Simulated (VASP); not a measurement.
Level of theory: PBEsol GGA, VASP's PBE PAW potentials (set 64) (plane waves; VASP).

Gaps are without spin-orbit coupling.

Question: Order these relaxed crystals by band gap, smallest first: CsPbCl3, R32 (155); PbSe, Cmcm (63); ZrO2, P2_1/c (14); InSe, P6_3/mmc (194).

Answer: InSe, P6_3/mmc (194) (0.42 eV), PbSe, Cmcm (63) (0.70 eV), CsPbCl3, R32 (155) (1.89 eV), ZrO2, P2_1/c (14) (3.58 eV)
